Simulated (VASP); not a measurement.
A convergence study with VASP on VN (rock salt): a few settings are varied, all else stays as given below, so the limit is that of these other settings. The cell's lengths are 1 % over those of the tabulated start and one atom is moved, so it is off equilibrium.

```yaml
crystal:
  lattice:
    - [0.00000, 2.09070, 2.09070]
    - [2.09070, 0.00000, 2.09070]
    - [2.09070, 2.09070, 0.00000]
  atoms:
    - { symbol: V, position: [0.00000, 0.00000, 0.00000] }
    - { symbol: N, position: [0.48551, 0.51449, 0.51449] }
```

Calculation: PBE GGA, VASP's PBE PAW potentials (set 64) (plane waves; VASP 6.6.1). The last row used: 900 eV cut-off, 13×13×13 Γ-centred mesh, first-order Methfessel-Paxton smearing of 0.10 eV, potentials V_sv N_h.

Energies of different potentials or hybrids have different zeros.

```json
[
 {"setting": "ENCUT = 300, POTCAR V_sv N", "E (eV/atom)": "-9.6361", "pressure (GPa)": "-36.47", "plane waves": "225"},
 {"setting": "ENCUT = 400, POTCAR V_sv N", "E (eV/atom)": "-9.6306", "pressure (GPa)": "-17.46", "plane waves": "339"},
 {"setting": "ENCUT = 520, POTCAR V_sv N", "E (eV/atom)": "-9.6327", "pressure (GPa)": "-12.27", "plane waves": "531"},
 {"setting": "ENCUT = 700, POTCAR V_sv N", "E (eV/atom)": "-9.6353", "pressure (GPa)": "-12.50", "plane waves": "783"},
 {"setting": "ENCUT = 900, POTCAR V_sv N", "E (eV/atom)": "-9.6363", "pressure (GPa)": "-12.13", "plane waves": "1139"},
 {"setting": "ENCUT = 300, POTCAR V N", "E (eV/atom)": "-9.5741", "pressure (GPa)": "-35.72", "plane waves": "225"},
 {"setting": "ENCUT = 400, POTCAR V N", "E (eV/atom)": "-9.5729", "pressure (GPa)": "-16.76", "plane waves": "339"},
 {"setting": "ENCUT = 520, POTCAR V N", "E (eV/atom)": "-9.5716", "pressure (GPa)": "-12.81", "plane waves": "531"},
 {"setting": "ENCUT = 700, POTCAR V N", "E (eV/atom)": "-9.5738", "pressure (GPa)": "-12.96", "plane waves": "783"},
 {"setting": "ENCUT = 900, POTCAR V N", "E (eV/atom)": "-9.5745", "pressure (GPa)": "-12.70", "plane waves": "1139"},
 {"setting": "ENCUT = 300, POTCAR V_pv N", "E (eV/atom)": "-9.6021", "pressure (GPa)": "-35.48", "plane waves": "225"},
 {"setting": "ENCUT = 400, POTCAR V_pv N", "E (eV/atom)": "-9.5978", "pressure (GPa)": "-16.43", "plane waves": "339"},
 {"setting": "ENCUT = 700, POTCAR V_pv N", "E (eV/atom)": "-9.6023", "pressure (GPa)": "-11.60", "plane waves": "783"},
 {"setting": "ENCUT = 900, POTCAR V_pv N", "E (eV/atom)": "-9.6033", "pressure (GPa)": "-11.25", "plane waves": "1139"},
 {"setting": "ENCUT = 300, POTCAR V_sv N_s", "E (eV/atom)": "-9.6361", "pressure (GPa)": "-13.54", "plane waves": "225"},
 {"setting": "ENCUT = 400, POTCAR V_sv N_s", "E (eV/atom)": "-9.6328", "pressure (GPa)": "-13.38", "plane waves": "339"},
 {"setting": "ENCUT = 520, POTCAR V_sv N_s", "E (eV/atom)": "-9.6356", "pressure (GPa)": "-12.22", "plane waves": "531"},
 {"setting": "ENCUT = 700, POTCAR V_sv N_s", "E (eV/atom)": "-9.6360", "pressure (GPa)": "-12.18", "plane waves": "783"},
 {"setting": "ENCUT = 900, POTCAR V_sv N_s", "E (eV/atom)": "-9.6364", "pressure (GPa)": "-12.06", "plane waves": "1139"},
 {"setting": "ENCUT = 300, POTCAR V_sv N_h", "E (eV/atom)": "-9.2825", "pressure (GPa)": "-105.27", "plane waves": "225"},
 {"setting": "ENCUT = 400, POTCAR V_sv N_h", "E (eV/atom)": "-9.3673", "pressure (GPa)": "-74.30", "plane waves": "339"},
 {"setting": "ENCUT = 520, POTCAR V_sv N_h", "E (eV/atom)": "-9.5627", "pressure (GPa)": "-38.88", "plane waves": "531"},
 {"setting": "ENCUT = 700, POTCAR V_sv N_h", "E (eV/atom)": "-9.6294", "pressure (GPa)": "-17.39", "plane waves": "783"},
 {"setting": "ENCUT = 900, POTCAR V_sv N_h", "E (eV/atom)": "-9.6370", "pressure (GPa)": "-12.45", "plane waves": "1139"}
]
```

VASP warned of too few bands at ENCUT = 300, POTCAR V_sv N; ENCUT = 400, POTCAR V_sv N; ENCUT = 520, POTCAR V_sv N; ENCUT = 700, POTCAR V_sv N; ENCUT = 900, POTCAR V_sv N; ENCUT = 300, POTCAR V N; ENCUT = 400, POTCAR V N; ENCUT = 520, POTCAR V N; ENCUT = 700, POTCAR V N; ENCUT = 900, POTCAR V N; ENCUT = 300, POTCAR V_pv N; ENCUT = 400, POTCAR V_pv N; ENCUT = 700, POTCAR V_pv N; ENCUT = 900, POTCAR V_pv N; ENCUT = 300, POTCAR V_sv N_s; ENCUT = 400, POTCAR V_sv N_s; ENCUT = 520, POTCAR V_sv N_s; ENCUT = 700, POTCAR V_sv N_s; ENCUT = 900, POTCAR V_sv N_s; ENCUT = 300, POTCAR V_sv N_h; ENCUT = 400, POTCAR V_sv N_h; ENCUT = 520, POTCAR V_sv N_h; ENCUT = 700, POTCAR V_sv N_h; ENCUT = 900, POTCAR V_sv N_h.

Left out are rungs that failed or repeat a setting and relaxations that didn't move; long series are thinned to 24 rows.

The compound is VN in the rock salt structure, which distorts at low temperature. The cell was not relaxed at this level, it is distorted from the ideal structure. The run is not spin-polarised, so no magnetic state was tried. VASP warned that the highest band is occupied, so more bands are needed.
